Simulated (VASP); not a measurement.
Level of theory: PBE GGA, VASP's PBE PAW potentials (set 64) (plane waves; VASP).

VASP input:

File KPOINTS:
```
k-points along high-symmetry lines
10
Line-mode
Reciprocal
  0.000000   0.000000   0.000000 ! GAMMA
  0.500000   0.000000   0.000000 ! M

  0.500000   0.000000   0.000000 ! M
  0.333333   0.333333   0.000000 ! K

  0.333333   0.333333   0.000000 ! K
  0.000000   0.000000   0.000000 ! GAMMA

  0.000000   0.000000   0.000000 ! GAMMA
  0.000000   0.000000   0.500000 ! A

  0.000000   0.000000   0.500000 ! A
  0.500000   0.000000   0.500000 ! L

  0.500000   0.000000   0.500000 ! L
  0.333333   0.333333   0.500000 ! H

  0.333333   0.333333   0.500000 ! H
  0.000000   0.000000   0.500000 ! A

  0.500000   0.000000   0.500000 ! L
  0.500000   0.000000   0.000000 ! M

  0.333333   0.333333   0.500000 ! H
  0.333333   0.333333   0.000000 ! K
```

File POSCAR:
```
MoSeS
22.0792430
  0.1470977033   0.0000000000   0.0000000000
 -0.0735488517   0.1273903471   0.0000000000
  0.0000000000   0.0000000000   1.0000000187
Mo Se S
2 2 2
direct
  0.3333330000   0.6666670000   0.1464288012
  0.6666670000   0.3333330000   0.4554463661
  0.3333330000   0.6666670000   0.5322628517
  0.3333330000   0.6666670000   0.3786105503
  0.6666670000   0.3333330000   0.0766213731
  0.6666670000   0.3333330000   0.2162300577
```

### INCAR
```
PREC = Accurate
ALGO = Normal   # blocked Davidson
EDIFF = 1E-6   # SCF stop (eV)
ISMEAR = 0   # Gaussian
LCHARG = .FALSE.
ENCUT = 400
LWAVE = .FALSE.
SYSTEM = MoSeS
NELM = 100   # most electronic steps
GGA = PE
SIGMA = 0.05
ICHARG = 11   # fixed density
LASPH = .TRUE.
LREAL = .FALSE.   # projection in real space or not
LMAXMIX = 4   # l cut-off of mixed one-centre charges
```

POTCAR, in this order: Mo_sv Se S (PBE.64 set). Program: vasp_std. Read from the step before: CHGCAR.

The run wrote:

File OSZICAR:
```
       N       E                     dE             d eps       ncg     rms          rms(c)
DAV:   1     0.363497071309E+03    0.36350E+03   -0.25616E+04  7132   0.119E+03
DAV:   2    -0.178702718791E+02   -0.38137E+03   -0.37377E+03  7191   0.315E+02
DAV:   3    -0.401186114802E+02   -0.22248E+02   -0.21874E+02  6852   0.673E+01
DAV:   4    -0.408991821194E+02   -0.78057E+00   -0.77663E+00  7682   0.117E+01
DAV:   5    -0.409166456243E+02   -0.17464E-01   -0.17444E-01  7209   0.174E+00
DAV:   6    -0.409172386290E+02   -0.59300E-03   -0.59271E-03  7846   0.278E-01
DAV:   7    -0.409172522133E+02   -0.13584E-04   -0.13581E-04  7354   0.389E-02
DAV:   8    -0.409172527798E+02   -0.56647E-06   -0.56628E-06  6208   0.619E-03
   1 F= -.40917253E+02 E0= -.40917253E+02  d E =-.685262E-13
```

### OUTCAR
```
 val. band max:        1.5533719250   @ k =   0.3333   0.3333   0.3333

 cond. band min:       2.2595977776   @ k =   0.3333   0.3333   0.5000



 k-point     1 :       0.0000    0.0000    0.0000
  band No.  band energies     occupation
      1     -60.0748      2.00000
      2     -59.2460      2.00000
      3     -34.1761      2.00000
      4     -34.0438      2.00000
      5     -34.0438      2.00000
      6     -33.4368      2.00000
      7     -33.2001      2.00000
      8     -33.2001      2.00000
      9     -13.0730      2.00000
     10     -12.8241      2.00000
     11     -11.8723      2.00000
     12     -11.7272      2.00000
     13      -4.6460      2.00000
     14      -3.9877      2.00000
     15      -1.8732      2.00000
     16      -1.8732      2.00000
     17      -0.9888      2.00000
     18      -0.7874      2.00000
     19      -0.7873      2.00000
     20      -0.4532      2.00000
     21      -0.4532      2.00000
     22      -0.2718      2.00000
     23       0.5523      2.00000
     24       0.5524      2.00000
     25       0.9088      2.00000
     26       1.3063      2.00000
     27       3.4597      0.00000
     28       3.4600      0.00000
     29       3.7559      0.00000
     30       3.7562      0.00000
     31       4.5614      0.00000

 k-point     2 :       0.0556    0.0000    0.0000
  band No.  band energies     occupation
      1     -60.0739      2.00000
      2     -59.2451      2.00000
      3     -34.1743      2.00000
      4     -34.0532      2.00000
      5     -34.0460      2.00000
      6     -33.4349      2.00000
      7     -33.2094      2.00000
      8     -33.2023      2.00000
      9     -13.0309      2.00000
     10     -12.7790      2.00000
     11     -11.8469      2.00000
     12     -11.7103      2.00000
     13      -4.5971      2.00000
     14      -3.9320      2.00000
     15      -1.9703      2.00000
     16      -1.8288      2.00000
     17      -1.2263      2.00000
     18      -0.8566      2.00000
...
```

The density is held fixed in this step, so its total energy and stress have no physical meaning. The cell holds a wide vacuum, so values per volume refer to the whole cell.

The cell is a sheet with vacuum, built from a database entry that may be metastable or hypothetical.
